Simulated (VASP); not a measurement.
Level of theory: PBEsol GGA, VASP's PBE PAW potentials (set 64) (plane waves; VASP 6.6.1).

VASP input:

INCAR:
```
NSW=40
PREC=Accurate
LMAXMIX=4   ! l cut-off of mixed one-centre charges
ISMEAR=1   ! Methfessel-Paxton
ALGO=Normal   ! blocked Davidson
LASPH=T   ! aspherical one-centre terms
GGA=PS
LWAVE=F
ENCUT=500
SYSTEM=Mg2Sn
EDIFF=1E-6   ! SCF stop (eV)
SIGMA=0.1
LCHARG=F
PSTRESS=200
IBRION=2
LREAL=F   ! projection in real space or not
ISIF=3
NELM=100   ! most electronic steps
EDIFFG=-0.02   ! ionic stop
```

### POSCAR
```
Mg2Sn
1
    0.0000000000     3.1926923130     3.1926923130
    3.1926923130     0.0000000000     3.1926923130
    3.1926923130     3.1926923130     0.0000000000
Mg Sn
2 1
Direct
  0.2500000000   0.2500000000   0.2500000000
  0.7500000000   0.7500000000   0.7500000000
  0.0000000000   0.0000000000   0.0000000000
```

**KPOINTS**
```
kpoints
0
gamma
  8 8 8
```

POTCAR, in this order: Mg Sn_d (PBE.64 set). Program: vasp_std.

Task: What will the output report for the number of irreducible k-points (NKPTS), largest plane-wave count, number of space-group operations, FFT grid (NGX, NGY, NGZ)?

Result: 
```
Quantity                                      Result
--------------------------------------  ------------
number of irreducible k-points (NKPTS)            29
largest plane-wave count                        1676
number of space-group operations                  48
FFT grid (NGX, NGY, NGZ)                36 × 36 × 36
```

The compound is Mg2Sn in the antifluorite structure. This run relaxes it under an external pressure of 20 GPa. Symmetry was kept, so distortions that lower it aren't found.
